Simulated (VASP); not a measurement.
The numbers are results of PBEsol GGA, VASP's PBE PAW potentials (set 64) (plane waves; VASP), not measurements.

Gaps are without spin-orbit coupling.

**Question.** Order these relaxed crystals by band gap, smallest first: SrZn2As2, P-3m1 (164); Ag2S, P2_1/m (11); RbCl, Fm-3m (225); HfO2, Fm-3m (225).

**Answer.** SrZn2As2, P-3m1 (164) (0.31 eV), Ag2S, P2_1/m (11) (0.99 eV), HfO2, Fm-3m (225) (3.75 eV), RbCl, Fm-3m (225) (4.89 eV)
